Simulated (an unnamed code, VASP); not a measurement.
# WSeS (2H-WSSe bilayer, AA): VASP beside the unnamed code, part 2 of 2

One calculation is typed for both programs; each brings its own data sets. How far apart do they land? The structure shown is the start of the unnamed-code relaxation below; VASP solves that cell, so the two are compared at the walk's first step.

VASP 6.6.1 and the unnamed code.

So far: The starting structure; the unnamed code: relaxation, PBE with D3(BJ).

### Step 3. VASP: single point, PBE with D3(BJ), start cell

Level of this step: PBE with D3(BJ), no spin polarisation; plane waves and PAW (Se, W, S) (VASP).

The same cell, functional, mesh and smearing now go to VASP, with its own data sets.

Lines of VASP's logs that name or quote its potential files are left out.

File INCAR:

```
SYSTEM = WSeS
PREC = Accurate
ENCUT = 520
EDIFF = 1E-06
NELM = 120
ISMEAR = -1
SIGMA = 0.05
LREAL = .FALSE.
ALGO = Normal
GGA = PE
IVDW = 12
NBANDS = 24
LASPH = .TRUE.
LORBIT = 11
LWAVE = .FALSE.
LCHARG = .FALSE.
ISIF = 2
LDIPOL = .TRUE.
IDIPOL = 3
DIPOL = 0.5 0.5 0.501
LVHAR = .TRUE.
GGA_COMPAT = .FALSE.
EFERMI = MIDGAP
NELMDL = -8
KPAR = 2
```

File POSCAR:

```
WSeS
1.0
    3.2500000000      0.0000000000      0.0000000000
   -1.6250000000      2.8145830000      0.0000000000
    0.0000000000      0.0000000000     51.5596260000
Se W S
2 2 2
Direct
    0.3333332149      0.6666664298      0.4005071720
    0.3333332149      0.6666664298      0.5295774062
    0.9999998816      0.9999997631      0.4375656255
    0.9999998816      0.9999997631      0.5666358596
    0.3333332149      0.6666664298      0.4704225938
    0.3333332149      0.6666664298      0.5994928280
```

File KPOINTS:

```
Automatic mesh
0
Gamma
12 12 1
0 0 0
```

The projector-augmented-wave data sets are Se, W and S (PBE family, release 64).

Run with:

```
$ mpirun -np 2 vasp_std
```

Numbers of over 12 decimals in the logs are rounded to 6 here.

Output:

```text
[banner, memory and clock lines left out]
running    2 mpi-ranks, on    1 nodes
 distrk:  each k-point on    1 cores,    2 groups
 distr:  one band on    1 cores,    1 groups

 POSCAR found type information on POSCAR SeW S
 POSCAR found :  3 types and       6 ions
 LDA part: xc-table for (Slater+PW92), standard interpolation
|                                                                             |
|           W    W    AA    RRRRR   N    N  II  N    N   GGGG   !!!           |
|           W    W   A  A   R    R  NN   N  II  NN   N  G    G  !!!           |
|           W    W  A    A  R    R  N N  N  II  N N  N  G       !!!           |
|           W WW W  AAAAAA  RRRRR   N  N N  II  N  N N  G  GGG   !            |
|           WW  WW  A    A  R   R   N   NN  II  N   NN  G    G                |
|           W    W  A    A  R    R  N    N  II  N    N   GGGG   !!!           |
|                                                                             |
|     One of the lattice vectors is very long (>50 A), but AMIN is rather     |
|     large. This can spoil convergence since charge sloshing might occur     |
|     along the long lattice vector. If problems with convergence are         |
|     observed, try to decrease AMIN to a smaller value (e.g. 0.01).          |
|     Note: This warning only applies if the self-consistency cycle is        |
|     used.                                                                   |
|                                                                             |

 POSCAR, INCAR and KPOINTS ok, starting setup
 FFT: planning ... GRIDC
 FFT: planning ... GRID_SOFT
 FFT: planning ... GRID
 WAVECAR not read
 entering main loop
       N       E                     dE             d eps       ncg     rms          rms(c)
DAV:   1     0.282773756945E+03    0.28277E+03   -0.11556E+04   928   0.107E+03
DAV:   2    -0.306465201243E+01   -0.28584E+03   -0.27543E+03  1480   0.194E+02
DAV:   3    -0.458983546008E+02   -0.42834E+02   -0.42604E+02  1168   0.914E+01
DAV:   4    -0.471259089107E+02   -0.12276E+01   -0.12208E+01  1264   0.193E+01
DAV:   5    -0.471670494942E+02   -0.41141E-01   -0.41098E-01  1288   0.319E+00
DAV:   6    -0.471683769488E+02   -0.13275E-02   -0.13266E-02  1320   0.591E-01
DAV:   7    -0.471684317090E+02   -0.54760E-04   -0.54747E-04  1376   0.104E-01
DAV:   8    -0.471684339541E+02   -0.22450E-05   -0.22444E-05  1272   0.165E-02    0.277E+01
DAV:   9    -0.449429208594E+02    0.22255E+01   -0.16617E+01  1312   0.193E+01    0.119E+01
DAV:  10    -0.447109876089E+02    0.23193E+00   -0.11623E+01  1288   0.171E+01    0.843E+00
DAV:  11    -0.441295505102E+02    0.58144E+00   -0.23591E+00  1256   0.866E+00    0.118E+00
DAV:  12    -0.441195892414E+02    0.99613E-02   -0.23956E-01  1272   0.387E+00    0.621E-01
DAV:  13    -0.441214225025E+02   -0.18333E-02   -0.63949E-02  1216   0.170E+00    0.397E-01
DAV:  14    -0.441199294551E+02    0.14930E-02   -0.12724E-02  1280   0.606E-01    0.215E-01
[...]
DAV:  22    -0.441195174964E+02   -0.99589E-04   -0.45849E-06  1088   0.898E-03    0.398E-03
DAV:  23    -0.441195890244E+02   -0.71528E-04   -0.59158E-06  1056   0.846E-03    0.286E-03
DAV:  24    -0.441196117685E+02   -0.22744E-04   -0.91955E-07   896   0.385E-03    0.181E-03
DAV:  25    -0.441196397623E+02   -0.27994E-04   -0.88915E-07   856   0.317E-03    0.142E-03
DAV:  26    -0.441196457594E+02   -0.59971E-05   -0.99818E-08   760   0.133E-03    0.123E-03
DAV:  27    -0.441196565272E+02   -0.10768E-04   -0.17168E-07   760   0.143E-03    0.416E-04
DAV:  28    -0.441196617036E+02   -0.51764E-05   -0.17745E-07   776   0.124E-03    0.556E-04
DAV:  29    -0.441196625578E+02   -0.85420E-06   -0.22595E-08   656   0.567E-04
   1 F= -.46273594E+02 E0= -.46273538E+02  d E =-.110659E-03
```

Parts of OUTCAR (step 3):

```text
ion  position               nearest neighbor table
   1  0.333  0.667  0.401-   3 2.68   3 2.68   3 2.68
   2  0.333  0.667  0.530-   4 2.68   4 2.68   4 2.68
   3  1.000  1.000  0.438-   5 2.53   5 2.53   5 2.53   1 2.68   1 2.68   1 2.68
   4  1.000  1.000  0.567-   6 2.53   6 2.53   6 2.53   2 2.68   2 2.68   2 2.68
   5  0.333  0.667  0.470-   3 2.53   3 2.53   3 2.53
   6  0.333  0.667  0.599-   4 2.53   4 2.53   4 2.53

  LATTYP: Found a hexagonal cell.
 ALAT       =     3.2500000000
 C/A-ratio  =    15.8645003077

 Subroutine GETGRP returns: Found  6 space group operations
 (whereof  6 operations were pure point group operations)

The static configuration has the point symmetry C_3v.

 Found     19 irreducible k-points:

   k-points           NKPTS =     19   k-points in BZ     NKDIM =     19   number of bands    NBANDS=     24

   dimension x,y,z NGX =    24 NGY =   24 NGZ =  384
   dimension x,y,z NGXF=    48 NGYF=   48 NGZF=  768

   ENCUT  =  520.0 eV  38.22 Ry    6.18 a.u.   6.04  6.04 95.87*2*pi/ulx,y,z

   NELECT =      36.0000    total number of electrons

 k-points in reciprocal lattice and weights: Automatic mesh
   0.00000000  0.00000000  0.00000000       0.007
   0.08333333  0.00000000  0.00000000       0.042
   0.16666667 -0.00000000  0.00000000       0.042
   0.25000000 -0.00000000  0.00000000       0.042
   0.33333333  0.00000000  0.00000000       0.042
   0.41666667  0.00000000  0.00000000       0.042
   0.50000000 -0.00000000  0.00000000       0.021
   0.08333333  0.08333333  0.00000000       0.042
   0.16666667  0.08333333  0.00000000       0.083
[...]
0.33333333  0.25000000  0.00000000       0.083
   0.33333333  0.33333333  0.00000000       0.014

 dipolmoment           0.000000      0.000000      0.067477 electrons x Angstroem

 average (electrostatic) potential at core
       1 -61.2220       2 -60.6360       3 -49.0298       4 -48.4408       5 -94.4486
       6 -93.8382

 E-fermi :  -2.1337

 k-point     1 :       0.0000    0.0000    0.0000
  band No.  band energies     occupation
    ...
     14      -3.6056      2.00000
     15      -3.4168      2.00000
     16      -3.0146      2.00000
     17      -3.0146      2.00000
     18      -2.7594      1.99999
     19      -0.4658      0.00000
     20      -0.4658      0.00000
     21      -0.1690      0.00000
     22      -0.1690      0.00000
     23       0.1914      0.00000
    ...

 k-point     2 :       0.0833    0.0000    0.0000
  band No.  band energies     occupation
    ...
     14      -3.7352      2.00000
     15      -3.5538      2.00000
     16      -3.1482      2.00000
     17      -3.0696      2.00000
     18      -2.7959      2.00000
     19      -0.7798      0.00000
     20      -0.5187      0.00000
     21      -0.4669      0.00000
     22      -0.0878      0.00000
     23      -0.0872      0.00000
    ...

 k-point     3 :       0.1667   -0.0000    0.0000
  band No.  band energies     occupation
    ...
     14      -3.9715      2.00000
     15      -3.9278      2.00000
     16      -3.3528      2.00000
     17      -3.3107      2.00000
     18      -2.9881      2.00000
     19      -1.3929      0.00000
     20      -0.8345      0.00000
     21      -0.7039      0.00000
     22      -0.3332      0.00000
     23      -0.1021      0.00000
    ...

 Edisp (eV)   -2.15393

  Total      -8.10317    -8.10317   -17.69748     0.00000    -0.00000     0.00000
  in kB     -27.52696   -27.52697   -60.11944     0.00000    -0.00000     0.00000
  external pressure =      -38.39 kB  Pullay stress =        0.00 kB

  energy-cutoff  :      520.00
  volume of cell :      471.64
      direct lattice vectors                 reciprocal lattice vectors
     3.250000000  0.000000000  0.000000000     0.307692308  0.177646209  0.000000000
    -1.625000000  2.814583000  0.000000000     0.000000000  0.355292418  0.000000000
     0.000000000  0.000000000 51.559626000     0.000000000  0.000000000  0.019395020

 POSITION                                       TOTAL-FORCE (eV/Angst)
 -----------------------------------------------------------------------------------
      0.00000      1.87639     20.65000         0.000000     -0.000000      2.755530
      0.00000      1.87639     27.30481         0.000000      0.000000      3.115651
      1.62500      2.81458     22.56072         0.000000     -0.000000     -0.198416
      1.62500      2.81458     29.21553         0.000000     -0.000000     -0.046349
      0.00000      1.87639     24.25481        -0.000000     -0.000000     -3.020929
      0.00000      1.87639     30.90963        -0.000000     -0.000000     -2.605487
 -----------------------------------------------------------------------------------
    total drift:                                0.000000      0.001230     -0.000131

  FREE ENERGIE OF THE ION-ELECTRON SYSTEM (eV)
  ---------------------------------------------------
  free  energy   TOTEN  =       -46.2735937857 eV

  energy  without entropy=      -46.2734831267  energy(sigma->0) =      -46.27353846

 vacuum level on the upper side and lower side of the slab         3.247         1.912

 total charge
# of ion       s       p       d       tot
------------------------------------------
    1        1.482   2.262   0.049   3.793
    2        1.490   2.261   0.051   3.803
    3        0.494   0.540   3.945   4.978
    4        0.495   0.541   3.942   4.979
    5        1.369   2.285   0.000   3.654
    6        1.362   2.282   0.000   3.644
--------------------------------------------------
tot          6.692  10.172   7.987  24.851

[... 3 further parts left out ...]
```

This run has no spin polarisation, so a moment on W, if there is one, isn't seen.

### Step 4. Comparison

Known differences besides the potentials themselves: the unnamed code cuts the interaction across the vacuum, VASP repeats the sheet with a dipole correction (LDIPOL); the data sets hold 72 valence electrons in the unnamed code (on its PAW soft_1 files) and 36 in VASP; the cutoff is 420 eV in the unnamed code and 520 eV in VASP. Total energies have different zeros and are not compared.

Forces (eV/Å; atoms numbered as in POSCAR):

| atom | unnamed code x, y, z | VASP x, y, z |
| --- | --- | --- |
| Se1 | 0.000, 0.000, 2.693 | 0.000, 0.000, 2.756 |
| Se2 | 0.000, 0.000, 3.055 | 0.000, 0.000, 3.116 |
| W3 | 0.000, 0.000, -0.227 | 0.000, 0.000, -0.198 |
| W4 | 0.000, 0.000, -0.078 | 0.000, 0.000, -0.046 |
| S5 | 0.000, 0.000, -2.930 | 0.000, 0.000, -3.021 |
| S6 | 0.000, 0.000, -2.513 | 0.000, 0.000, -2.605 |

The forces differ by 38 meV/Å r.m.s., which is 2.8 % of the r.m.s. force of 1.359 eV/Å (both taken over all components). Where the cell holds vacuum, a pressure given here is an average over it and none of the material.

### Step 5. What came out

| Item | Value |
| --- | --- |
| r.m.s. force difference (single point, PBE with D3(BJ), start cell) | 2.8 % of the r.m.s. force |

What this shows: The r.m.s. force difference is 2.8 % of the r.m.s. force (single point, PBE with D3(BJ), start cell), within the 3 % picked in this series as the mark of a large difference. The data sets hold unlike numbers of valence electrons (72 in the unnamed code and 36 in VASP), so part of the differences may come from the potentials. How closely two codes agree says nothing of how well the functional describes the real material.

[Lines on the potential files, build, host, timing and source positions are cut from VASP's logs without a mark.]

[Logs are printed without paths, hosts, clocks, repeated set-up lines and the standing remarks that a program may print on its own settings, such as how far it seeks lower states.]

[Hosts, paths, dates, database ids (printed as entryN), source tags and the programs' standing remarks are cut or masked in the printed files.]

[VASP runs that did not converge can be left out without a line of their own.]
